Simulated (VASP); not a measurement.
Computed with PBEsol GGA, VASP's PBE PAW potentials (set 64) (plane waves; VASP 6.6.1).

Input for VASP

**KPOINTS**
```
Automatic
0
Gamma
6 6 4
0 0 0
```

INCAR:
```
SYSTEM = Si
PREC = Accurate; ENCUT = 500; LREAL = .FALSE.
LASPH = .TRUE.
EDIFF = 1E-6; NELM = 100; ALGO = Normal
ISMEAR = 0; SIGMA = 0.05
GGA = PS
IBRION = 2; NSW = 30; ISIF = 3
EDIFFG = -0.01
LWAVE = .FALSE.; LCHARG = .FALSE.
LATTICE_CONSTRAINTS = .FALSE. .FALSE. .TRUE.
```

POSCAR:
```
Si
1
    3.9693818337     0.0000000000     0.0000000000
    0.0000000000     3.9693818337     0.0000000000
    0.0000000000     0.0000000000     5.2747399656
Si
4
Direct
  0.0000000000   1.0000000000   0.0000000000
  0.5000000000   1.0000000000   0.2500000000
  0.5000000000   0.5000000000   0.5000000000
  0.0000000000   0.5000000000   0.7500000000
```

POTCAR, in this order: Si (PBE.64 set). Program: vasp_std.

The resulting files:

**OUTCAR**
```
 ion  position               nearest neighbor table
   1  0.000  0.000  0.000-   2 2.38   4 2.38   4 2.38   2 2.38
   2  0.500  0.000  0.250-   1 2.38   3 2.38   3 2.38   1 2.38
   3  0.500  0.500  0.500-   2 2.38   4 2.38   2 2.38   4 2.38
   4  0.000  0.500  0.750-   1 2.38   3 2.38   1 2.38   3 2.38
  LATTYP: Found a simple tetragonal cell.
 ALAT       =     3.9693818337
 C/A-ratio  =     1.3288567809
 Subroutine PRICEL returns following result:
  LATTYP: Found a body centered tetragonal cell.
 ALAT       =     3.9693818337
 C/A-ratio  =     1.3288567809
 Subroutine GETGRP returns: Found 16 space group operations
The static configuration has the point symmetry D_2d.
 The point group associated with its full space group is D_4h.
The dynamic configuration has the point symmetry D_2d.
 Subroutine INISYM returns: Found 16 space group operations
 Subroutine IBZKPT returns following result:
 Found     30 irreducible k-points:

 Following reciprocal coordinates:
            Coordinates               Weight
  0.000000  0.000000  0.000000      1.000000
  0.166667  0.000000  0.000000      4.000000
  0.333333  0.000000  0.000000      4.000000
  0.500000  0.000000  0.000000      2.000000
  0.166667  0.166667  0.000000      4.000000
  0.333333  0.166667  0.000000      8.000000
  0.500000  0.166667  0.000000      4.000000
  0.333333  0.333333  0.000000      4.000000
  0.500000  0.333333  0.000000      4.000000
  0.500000  0.500000  0.000000      1.000000
  0.000000  0.000000  0.250000      2.000000
  0.166667  0.000000  0.250000      8.000000
  0.333333  0.000000  0.250000      8.000000
  0.500000  0.000000  0.250000      4.000000
  0.166667  0.166667  0.250000      8.000000
  0.333333  0.166667  0.250000     16.000000
  0.500000  0.166667  0.250000      8.000000
  0.333333  0.333333  0.250000      8.000000
...
```

OSZICAR:
```
       N       E                     dE             d eps       ncg     rms          rms(c)
DAV:   1     0.280931433564E+02    0.28093E+02   -0.58475E+03   720   0.102E+03
DAV:   2    -0.209838958761E+02   -0.49077E+02   -0.45430E+02   948   0.141E+02
DAV:   3    -0.232533795643E+02   -0.22695E+01   -0.22347E+01   904   0.289E+01
DAV:   4    -0.232921305913E+02   -0.38751E-01   -0.38681E-01   872   0.475E+00
DAV:   5    -0.232931001085E+02   -0.96952E-03   -0.96921E-03   920   0.634E-01    0.668E+00
DAV:   6    -0.230169820656E+02    0.27612E+00   -0.12713E-01   836   0.196E+00    0.400E+00
DAV:   7    -0.228896106840E+02    0.12737E+00   -0.24873E-01   820   0.280E+00    0.225E-01
DAV:   8    -0.228905620837E+02   -0.95140E-03   -0.14292E-02   832   0.797E-01    0.921E-02
DAV:   9    -0.228906060172E+02   -0.43934E-04   -0.61478E-04   900   0.163E-01    0.871E-02
DAV:  10    -0.228906489574E+02   -0.42940E-04   -0.13552E-04   844   0.749E-02    0.455E-02
DAV:  11    -0.228906497758E+02   -0.81844E-06   -0.33987E-06   868   0.137E-02
   1 F= -.22890650E+02 E0= -.22890442E+02  d E =-.228906E+02
```

**OUTCAR**
```
------------------------ aborting loop because EDIFF is reached ----------------------------------------
  FORCE on cell =-STRESS in cart. coord.  units (eV):
  Direction    XX          YY          ZZ          XY          YZ          ZX
  --------------------------------------------------------------------------------------
  Total       -2.4183594     -2.4183594     -0.0269210      0.0000000     -0.0000000      0.0000000
  in kB      -46.6213257    -46.6213257     -0.5189847      0.0000000     -0.0000000      0.0000000
  external PRESSURE =     -31.2538787 kB  Pullay stress =       0.0000000 kB
  volume of cell :       83.11
      direct lattice vectors                 reciprocal lattice vectors
     3.969381834  0.000000000  0.000000000     0.251928396  0.000000000  0.000000000
     0.000000000  3.969381834  0.000000000     0.000000000  0.251928396  0.000000000
     0.000000000  0.000000000  5.274739966     0.000000000  0.000000000  0.189582805
 POSITION                                       TOTAL-FORCE (eV/Angst)
 -----------------------------------------------------------------------------------
      0.00000      0.00000      0.00000        -0.000000      0.000000     -0.000000
      1.98469      0.00000      1.31868        -0.000000     -0.000000      0.000000
      1.98469      1.98469      2.63737         0.000000      0.000000      0.000000
      0.00000      1.98469      3.95605        -0.000000     -0.000000      0.000000
 -----------------------------------------------------------------------------------
    total drift:                                0.000000     -0.000000     -0.000000
  FREE ENERGIE OF THE ION-ELECTRON SYSTEM (eV)
  ---------------------------------------------------
  free  energy   TOTEN  =       -22.8906497758 eV

  energy  without entropy=      -22.8902339413  energy(sigma->0) =      -22.89044186

 reached required accuracy - stopping structural energy minimisation
```
(Selected blocks of OUTCAR.)

OUTCAR:
```
 val. band max:        5.2939210218   @ k =   0.0000   0.0000   0.0000

 cond. band min:       5.6213801542   @ k =   0.0000   0.0000   0.2500


 Fermi energy:         5.6204776079

 k-point     1 :       0.0000    0.0000    0.0000
  band No.  band energies     occupation
      1      -6.3134      2.00000
      2      -2.0516      2.00000
      3      -2.0516      2.00000
      4       2.3521      2.00000
      5       2.3521      2.00000
      6       5.2939      2.00000
      7       5.2939      2.00000
      8       5.6928      0.04070
      9       5.7729      0.00002
     10       5.7729      0.00002
     11       7.7909      0.00000
     12       8.0212      0.00000

 k-point     2 :       0.1667    0.0000    0.0000
  band No.  band energies     occupation
      1      -6.0862      2.00000
      2      -2.2811      2.00000
      3      -1.8057      2.00000
      4       1.5800      2.00000
      5       2.5355      2.00000
      6       3.7899      2.00000
      7       4.8030      2.00000
      8       5.1361      2.00000
      9       5.9812      0.00000
     10       7.4365      0.00000
     11       8.0185      0.00000
     12       8.2556      0.00000

 k-point     3 :       0.3333    0.0000    0.0000
  band No.  band energies     occupation
      1      -5.4199      2.00000
      2      -3.1602      2.00000
      3      -1.0719      2.00000
      4       1.2757      2.00000
      5       1.7898      2.00000
      6       3.0593      2.00000
      7       3.2910      2.00000
      8       4.6148      2.00000
      9       6.5742      0.00000
     10       8.0073      0.00000
     11       8.9563      0.00000
     12       9.4319      0.00000

 k-point     4 :       0.5000    0.0000    0.0000
  band No.  band energies     occupation
      1      -4.3779      2.00000
      2      -4.3779      2.00000
      3       0.1367      2.00000
      4       0.1367      2.00000
      5       1.9919      2.00000
      6       1.9919      2.00000
...
```

The compound is Si in the diamond structure. This cell is a film held at an in-plane strain of +3 % and +3 %. The printed band edges don't give a gap: band 8 at Γ (5.6928 eV), which is nearly emptied, lies above the conduction band minimum at (0, 0, 0.25) (5.6214 eV). The bands thus overlap on this mesh, and the run is metallic. PBEsol underestimates silicon's gap, so this doesn't show that real silicon turns metallic at this strain.
